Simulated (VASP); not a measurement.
Method: rev-vdW-DF2, VASP's PBE PAW potentials (set 64) (plane waves; VASP).

The input files of a VASP run:

File POSCAR:
```
ZnTe
1
    0.0000000000     3.1291631251     3.1291631251
    3.1291631251     0.0000000000     3.1291631251
    3.1291631251     3.1291631251     0.0000000000
Zn Te
1 1
Direct
  0.0000000000   0.0000000000   0.0000000000
  0.2500000000   0.2500000000   0.2500000000
```

**INCAR**
```
! general
SYSTEM   = ZnTe
PREC     = Accurate
ENCUT    = 520   ! plane-wave cut-off (eV)
LREAL    = F
LASPH    = T   ! aspherical one-centre terms

! electronic loop
EDIFF    = 1E-7
NELM     = 100
ALGO     = Normal
LMAXMIX  = 4

! smearing
ISMEAR   = 0
SIGMA    = 0.05   ! width (eV)

! functional
GGA      = MK
LUSE_VDW = T
AGGAC    = 0.0
PARAM1   = 0.1234568
PARAM2   = 0.7114
ZAB_VDW  = -1.8867

! ions
ISIF     = 2   ! forces and stress, cell fixed

! output
LWAVE    = F
LCHARG   = F
```

**KPOINTS**
```
Regular mesh
0
Gamma
 8 8 8
0 0 0
```

POTCAR, in this order: Zn Te (PBE.64 set). Program: vasp_std.

Unless said otherwise, spin-orbit coupling is left out, though it shifts the bands of the heavy elements here.

Problem. What does the run give for the energy per atom (σ→0), pressure, band gap (on the k-mesh)?

Solution. 
```yaml
energy per atom (σ→0): -0.358 eV/atom
band gap (on the k-mesh): 0.78 eV
pressure: -2.33 GPa
```

**OSZICAR**
```
...
DAV:   7    -0.715665820176E+00    0.94563E-02   -0.97386E-02   819   0.361E+00    0.126E+00
DAV:   8    -0.715400668447E+00    0.26515E-03   -0.38753E-03   954   0.646E-01    0.335E-01
DAV:   9    -0.715449683433E+00   -0.49015E-04   -0.77644E-04   794   0.277E-01    0.965E-02
DAV:  10    -0.715456174706E+00   -0.64913E-05   -0.56298E-05   920   0.698E-02    0.632E-02
DAV:  11    -0.715468799355E+00   -0.12625E-04   -0.19665E-05   784   0.407E-02    0.320E-02
DAV:  12    -0.715469267739E+00   -0.46838E-06   -0.12812E-06   983   0.178E-02    0.756E-03
DAV:  13    -0.715469301389E+00   -0.33650E-07   -0.26762E-08   477   0.172E-03
   1 F= -.71546930E+00 E0= -.71546930E+00  d E =-.536926E-15
```

The compound is ZnTe in the zinc blende structure. This cell is one point of a volume scan, at 1.06 of the reference volume.
